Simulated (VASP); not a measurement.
All values below come from PBE GGA, VASP's PBE PAW potentials (set 64) (plane waves; VASP 6.6.1).

A VASP calculation is set up with these files.

### INCAR
```
SYSTEM = AlRu
PREC = Accurate; ENCUT = 300; LREAL = .FALSE.
LASPH = .TRUE.
EDIFF = 1E-6; NELM = 100; ALGO = Normal
LMAXMIX = 4
ISMEAR = 1; SIGMA = 0.1
GGA = PE
ISIF = 2
LWAVE = .FALSE.; LCHARG = .FALSE.
DIPOL = 0.5 0.5 0.5
LDIPOL = .TRUE.; IDIPOL = 3
```

**POSCAR**
```
AlRu
1
    3.0426240000     0.0000000000     0.0000000000
    0.0000000000     3.0426240000     0.0000000000
    0.0000000000     0.0000000000    16.4650020000
Al Ru
4 4
Direct
  0.5000000000   0.5000000000   0.1822050000
  0.5000000000   0.5000000000   0.3638010000
  0.5000000000   0.5000000000   0.5454000000
  0.5000000000   0.5000000000   0.7269960000
  0.0000000000   0.0000000000   0.2730040000
  0.0000000000   0.0000000000   0.4546000000
  0.0000000000   0.0000000000   0.6361990000
  0.0000000000   0.0000000000   0.8177950000
```

**KPOINTS**
```
Automatic
0
Gamma
 11 11 1
0 0 0
```

POTCAR, in this order: Al Ru_pv (PBE.64 set). Program: vasp_std.

Output of the run:

**OUTCAR**
```
 ion  position               nearest neighbor table
   1  0.500  0.500  0.182-   5 2.62   5 2.62   5 2.62   5 2.62   2 2.99
   2  0.500  0.500  0.364-   5 2.62   5 2.62   5 2.62   5 2.62   6 2.62   6 2.62   6 2.62   6 2.62
                             1 2.99   3 2.99
   3  0.500  0.500  0.545-   7 2.62   7 2.62   7 2.62   7 2.62   6 2.62   6 2.62   6 2.62   6 2.62
                             4 2.99   2 2.99
   4  0.500  0.500  0.727-   7 2.62   7 2.62   7 2.62   7 2.62   8 2.62   8 2.62   8 2.62   8 2.62
                             3 2.99
   5  0.000  0.000  0.273-   2 2.62   2 2.62   2 2.62   2 2.62   1 2.62   1 2.62   1 2.62   1 2.62
                             6 2.99
   6  0.000  0.000  0.455-   2 2.62   2 2.62   2 2.62   2 2.62   3 2.62   3 2.62   3 2.62   3 2.62
                             5 2.99   7 2.99
   7  0.000  0.000  0.636-   4 2.62   4 2.62   4 2.62   4 2.62   3 2.62   3 2.62   3 2.62   3 2.62
                             8 2.99   6 2.99
   8  0.000  0.000  0.818-   4 2.62   4 2.62   4 2.62   4 2.62   7 2.99
  LATTYP: Found a simple tetragonal cell.
 ALAT       =     3.0426240000
 C/A-ratio  =     5.4114481448
 Subroutine PRICEL returns:
 Original cell was already a primitive cell.
 Subroutine GETGRP returns: Found  8 space group operations
The static configuration has the point symmetry C_4v.
The dynamic configuration has the point symmetry C_4v.
 Subroutine INISYM returns: Found  8 space group operations
 Subroutine IBZKPT returns following result:
 Found     21 irreducible k-points:

 Following reciprocal coordinates:
            Coordinates               Weight
  0.000000  0.000000  0.000000      1.000000
  0.090909  0.000000  0.000000      4.000000
  0.181818  0.000000  0.000000      4.000000
  0.272727  0.000000  0.000000      4.000000
  0.363636  0.000000  0.000000      4.000000
  0.454545  0.000000  0.000000      4.000000
  0.090909  0.090909  0.000000      4.000000
  0.181818  0.090909  0.000000      8.000000
  0.272727  0.090909  0.000000      8.000000
  0.363636  0.090909  0.000000      8.000000
  0.454545  0.090909  0.000000      8.000000
  0.181818  0.181818  0.000000      4.000000
  0.272727  0.181818  0.000000      8.000000
  0.363636  0.181818  0.000000      8.000000
  0.454545  0.181818  0.000000      8.000000
  0.272727  0.272727  0.000000      4.000000
  0.363636  0.272727  0.000000      8.000000
  0.454545  0.272727  0.000000      8.000000
  0.363636  0.363636  0.000000      4.000000
  0.454545  0.363636  0.000000      8.000000
  0.454545  0.454545  0.000000      4.000000
   k-points           NKPTS =     21   k-points in BZ     NKDIM =     21   number of bands    NBANDS=     40
   number of dos      NEDOS =    301   number of ions     NIONS =      8
   total plane-waves  NPLWV =  31104
   dimension x,y,z NGX =    18 NGY =   18 NGZ =   96
   dimension x,y,z NGXF=    36 NGYF=   36 NGZF=  192
   ions per type =               4   4
   PREC   = accura    normal or accurate (medium, high low for compatibility)
   ISTART =      0    job   : 0-new  1-cont  2-samecut
   ICHARG =      2    charge: 1-file 2-atom 10-const
   ISPIN  =      1    spin polarized calculation?
   LNONCOLLINEAR =      F non collinear calculations
   LSORBIT =      F    spin-orbit coupling
   INIWAV =      1    electr: 0-lowe 1-rand  2-diag
   ENCUT  =  300.0 eV  22.05 Ry    4.70 a.u.   4.30  4.30 23.25*2*pi/ulx,y,z
   NELM   =    100;   NELMIN=  2; NELMDL= -5     # of ELM steps
   EDIFF  = 0.1E-05   stopping-criterion for ELM
   LREAL  =      F    real-space projection
   NLSPLINE    = F    spline interpolate recip. space projectors
   LMAXMIX     =    4 max onsite mixed and CHGCAR
   VOSKOWN=      0    Vosko Wilk Nusair interpolation
   EDIFFG = 0.1E-04   stopping-criterion for IOM
   NSW    =      0    number of steps for IOM
   NBLOCK =      1;   KBLOCK =      1    inner block; outer block
   IBRION =     -1    ionic relax: 0-MD 1-quasi-New 2-CG
   NFREE  =      0    steps in history (QN), initial steepest desc. (CG)
...
```

OSZICAR:
```
       N       E                     dE             d eps       ncg     rms          rms(c)
DAV:   1     0.398464977200E+03    0.39846E+03   -0.31051E+04  2192   0.108E+03
DAV:   2    -0.402200350311E+02   -0.43869E+03   -0.42389E+03  1912   0.345E+02
DAV:   3    -0.588386891908E+02   -0.18619E+02   -0.18199E+02  2088   0.626E+01
DAV:   4    -0.593365139597E+02   -0.49782E+00   -0.49142E+00  2024   0.922E+00
DAV:   5    -0.593599377196E+02   -0.23424E-01   -0.23412E-01  2512   0.172E+00    0.219E+01
DAV:   6    -0.142626109788E+03   -0.83266E+02   -0.73515E+02  2840   0.843E+01    0.926E+02
DAV:   7    -0.144781285422E+03   -0.21552E+01   -0.77046E+01  2040   0.294E+01    0.981E+02
DAV:   8    -0.144063458593E+03    0.71783E+00   -0.24746E+00  2200   0.466E+00    0.983E+02
DAV:   9    -0.130179163209E+03    0.13884E+02   -0.68188E+00  2240   0.392E+00    0.982E+02
DAV:  10    -0.106463675986E+03    0.23715E+02   -0.18704E+01  2192   0.843E+00    0.981E+02
DAV:  11    -0.943409622918E+02    0.12123E+02   -0.42488E+00  2080   0.565E+00    0.863E+02
DAV:  12    -0.591920819913E+02    0.35149E+02   -0.43418E+02  2424   0.506E+01    0.247E+01
DAV:  13    -0.591811567087E+02    0.10925E-01   -0.10880E+02  2008   0.368E+01    0.202E+01
DAV:  14    -0.621819497069E+02   -0.30008E+01   -0.10251E+02  2208   0.290E+01    0.209E+01
DAV:  15    -0.568592554285E+02    0.53227E+01   -0.13005E+01  2152   0.126E+01    0.172E+01
DAV:  16    -0.552062255743E+02    0.16530E+01   -0.16337E+00  1960   0.685E+00    0.167E+01
DAV:  17    -0.546778691508E+02    0.52836E+00   -0.41317E-01  2144   0.326E+00    0.173E+01
DAV:  18    -0.540575189502E+02    0.62035E+00   -0.29501E+00  2184   0.583E+00    0.203E+01
DAV:  19    -0.540541928073E+02    0.33261E-02   -0.50087E-01  2024   0.315E+00    0.255E+01
DAV:  20    -0.541842258952E+02   -0.13003E+00   -0.16683E+00  2152   0.427E+00    0.284E+01
DAV:  21    -0.541945339117E+02   -0.10308E-01   -0.79156E-02  2024   0.117E+00    0.313E+01
DAV:  22    -0.541944269247E+02    0.10699E-03   -0.67081E-02  2040   0.102E+00    0.344E+01
DAV:  23    -0.542102751807E+02   -0.15848E-01   -0.30137E-03  2160   0.245E-01    0.354E+01
DAV:  24    -0.541667561130E+02    0.43519E-01   -0.12195E-02  1976   0.574E-01    0.320E+01
DAV:  25    -0.541561421475E+02    0.10614E-01   -0.17591E-01  2056   0.178E+00    0.229E+01
DAV:  26    -0.539395557637E+02    0.21659E+00   -0.27960E-01  2152   0.195E+00    0.165E+01
DAV:  27    -0.540026287123E+02   -0.63073E-01   -0.12522E-01  2104   0.132E+00    0.151E+01
DAV:  28    -0.541326212940E+02   -0.12999E+00   -0.15862E-01  2096   0.143E+00    0.153E+01
DAV:  29    -0.540470880749E+02    0.85533E-01   -0.88968E-02  2136   0.101E+00    0.160E+01
DAV:  30    -0.540365769715E+02    0.10511E-01   -0.22062E-02  2048   0.564E-01    0.177E+01
DAV:  31    -0.540035838162E+02    0.32993E-01   -0.25231E-02  2112   0.766E-01    0.190E+01
DAV:  32    -0.539374461548E+02    0.66138E-01   -0.95107E-02  2064   0.119E+00    0.214E+01
DAV:  33    -0.538128027853E+02    0.12464E+00   -0.28523E-01  2048   0.190E+00    0.229E+01
DAV:  34    -0.537536213718E+02    0.59181E-01   -0.13831E-01  2056   0.169E+00    0.231E+01
DAV:  35    -0.537363620959E+02    0.17259E-01   -0.44627E-02  2072   0.103E+00    0.221E+01
DAV:  36    -0.537363352728E+02    0.26823E-04   -0.71953E-02  2024   0.109E+00    0.209E+01
DAV:  37    -0.537480929802E+02   -0.11758E-01   -0.34344E-02  2112   0.650E-01    0.210E+01
DAV:  38    -0.537415205763E+02    0.65724E-02   -0.17166E-02  1920   0.591E-01    0.206E+01
DAV:  39    -0.537400189951E+02    0.15016E-02   -0.10761E-02  2032   0.420E-01    0.207E+01
DAV:  40    -0.537363814487E+02    0.36375E-02   -0.12420E-02  2496   0.550E-01    0.210E+01
DAV:  41    -0.537362052109E+02    0.17624E-03   -0.20494E-03  1992   0.296E-01    0.214E+01
DAV:  42    -0.537361327800E+02    0.72431E-04   -0.80926E-04  2352   0.180E-01    0.217E+01
DAV:  43    -0.537364195996E+02   -0.28682E-03   -0.15622E-04  2024   0.637E-02    0.222E+01
DAV:  44    -0.537366707225E+02   -0.25112E-03   -0.13982E-04  1952   0.556E-02    0.217E+01
DAV:  45    -0.537365280076E+02    0.14271E-03   -0.38569E-04  1904   0.761E-02    0.206E+01
DAV:  46    -0.537366491241E+02   -0.12112E-03   -0.21450E-03  1848   0.193E-01    0.170E+01
DAV:  47    -0.537373166536E+02   -0.66753E-03   -0.21605E-03  1928   0.215E-01    0.135E+01
DAV:  48    -0.537385221566E+02   -0.12055E-02   -0.20520E-03  1960   0.197E-01    0.100E+01
DAV:  49    -0.537392678840E+02   -0.74573E-03   -0.86800E-04  2008   0.121E-01    0.708E+00
DAV:  50    -0.537388638657E+02    0.40402E-03   -0.49431E-04  2008   0.130E-01    0.490E+00
DAV:  51    -0.537378976713E+02    0.96619E-03   -0.30661E-02  1864   0.926E-01    0.771E+00
DAV:  52    -0.537372865800E+02    0.61109E-03   -0.25924E-03  2008   0.285E-01    0.443E+00
DAV:  53    -0.537359065061E+02    0.13801E-02   -0.10577E-02  2192   0.349E-01    0.164E+00
DAV:  54    -0.537359558055E+02   -0.49299E-04   -0.44101E-04  1968   0.144E-01    0.999E-01
DAV:  55    -0.537357853857E+02    0.17042E-03   -0.55411E-04  2160   0.983E-02    0.494E-01
DAV:  56    -0.537357372287E+02    0.48157E-04   -0.23832E-04  2104   0.110E-01    0.239E-02
DAV:  57    -0.537357427384E+02   -0.55097E-05   -0.24786E-05  2008   0.239E-02    0.248E-02
DAV:  58    -0.537357369409E+02    0.57975E-05   -0.11197E-05  1864   0.171E-02    0.144E-02
DAV:  59    -0.537357345290E+02    0.24119E-05   -0.37751E-06  1440   0.123E-02    0.768E-03
DAV:  60    -0.537357333084E+02    0.12206E-05   -0.32062E-06  1528   0.117E-02    0.156E-03
DAV:  61    -0.537357333465E+02   -0.38083E-07   -0.59530E-07  1080   0.362E-03
   1 F= -.53735733E+02 E0= -.53735155E+02  d E =-.173492E-02
```

**OUTCAR**
```
------------------------ aborting loop because EDIFF is reached ----------------------------------------
  FORCE on cell =-STRESS in cart. coord.  units (eV):
  Direction    XX          YY          ZZ          XY          YZ          ZX
  --------------------------------------------------------------------------------------
  Total       -7.0589510     -7.0589510     -5.8784440      0.0000000      0.0000000      0.0000000
  in kB      -74.1980326    -74.1980326    -61.7894890      0.0000000      0.0000000      0.0000000
  external PRESSURE =     -70.0618514 kB  Pullay stress =       0.0000000 kB
  volume of cell :      152.43
      direct lattice vectors                 reciprocal lattice vectors
     3.042624000  0.000000000  0.000000000     0.328663680  0.000000000  0.000000000
     0.000000000  3.042624000  0.000000000     0.000000000  0.328663680  0.000000000
     0.000000000  0.000000000 16.465002000     0.000000000  0.000000000  0.060734885
 POSITION                                       TOTAL-FORCE (eV/Angst)
 -----------------------------------------------------------------------------------
      1.52131      1.52131      3.00001        -0.000000      0.000000      1.561483
      1.52131      1.52131      5.98998        -0.000000      0.000000      0.074920
      1.52131      1.52131      8.98001        -0.000000      0.000000     -0.114437
      1.52131      1.52131     11.96999        -0.000000      0.000000      0.275383
      0.00000      0.00000      4.49501        -0.000000      0.000000     -1.575555
      0.00000      0.00000      7.48499         0.000000      0.000000      0.249882
      0.00000      0.00000     10.47502        -0.000000      0.000000      0.334914
      0.00000      0.00000     13.46500        -0.000000     -0.000000     -0.806590
 -----------------------------------------------------------------------------------
    total drift:                               -0.000000      0.000000      0.020556
  FREE ENERGIE OF THE ION-ELECTRON SYSTEM (eV)
  ---------------------------------------------------
  free  energy   TOTEN  =       -53.7357333465 eV

  energy  without entropy=      -53.7339984223  energy(sigma->0) =      -53.73515504
```
(Selected blocks of OUTCAR.)

At this cut-off the stress carries a Pulay error, which pulls relaxed volumes low. The vacuum is only 6 Å thick, which may leave no field-free region for the dipole correction, so a work function from this run may be inaccurate. Values per volume refer to the whole cell, vacuum included.

The cell is an unrelaxed eight-layer slab of a tetragonally strained B2 structure, with Al on one face and Ru on the other, built from a generated structure. Its in-plane lattice constant is 3.04 Å, while the layers repeat every 2.99 Å along the normal, so the printed stress also contains this strain and the pull of the surfaces.
